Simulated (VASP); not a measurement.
Write the native input for VASP 6.6.1 that does the following.

- Task: single point
- Functional: PBE
- Potentials or basis: VASP PAW PBE potentials, release 64 (Hf_pv, Zn, B)
- Cutoff: 520 eV
- k mesh: 3 × 5 × 5
- Occupations: gaussian, width 0.1 eV
- Spin: no spin polarisation
- Dipole correction: no
- Further INCAR settings: ALGO = Normal; EDIFF = 1e-06; NBANDS = 26

The structure of Hf2ZnB (a cell with a defect) lies in POSCAR:

```
Hf2ZnB
1.0
   -2.3915650000      4.7061410000      2.2976860000
    2.4044320000     -0.0417910000      2.3941350000
    2.4112260000      2.3871930000     -0.0485840000
Hf Zn B
2 1 1
Direct
    0.2676070472      0.7409218857      0.5096736501
    0.7488221938      0.2307514933      0.5157561653
    0.0259765757     -0.0170828094      1.0068430429
    0.5154366415      0.4887734578     -0.0647497626
```

The cell was built by a generator and needn't be a form met in nature.

One way to write it, as run:

INCAR

```
  PREC = Accurate
  ENCUT = 520
  EDIFF = 1E-6
  ISMEAR = 0
  SIGMA = 0.1
  LREAL = F
  LASPH = T
  NELM = 100
  ALGO = Normal
  ISIF = 2
  LWAVE = F
  LCHARG = F
  GGA = PE
  NBANDS = 26
```

KPOINTS

```
Automatic mesh
0
Gamma
  3 5 5
```

Potentials or basis: VASP PAW PBE potentials, release 64 (Hf_pv, Zn, B).

The run is started by

```sh
$ cat potpaw_PBE.64/Hf_pv/POTCAR potpaw_PBE.64/Zn/POTCAR potpaw_PBE.64/B/POTCAR > POTCAR
$ mpirun -np 1 vasp_std > vasp.out
```

Results of the run:

```
Pressure               : 43.4 GPa
Largest force          : 5.461 eV/Å
Band gap on the k mesh : none (metal or under the smearing width)
```

Caveat: the k mesh is coarse (spacing up to 0.45 Å⁻¹), so the values aren't converged; the pressure on the cell as given is tens of GPa.

Run time: 46 s on 1 thread of Intel(R) Xeon(R) Platinum 8488C (Sapphire Rapids), with other jobs on the host, peak memory 0.22 GiB.
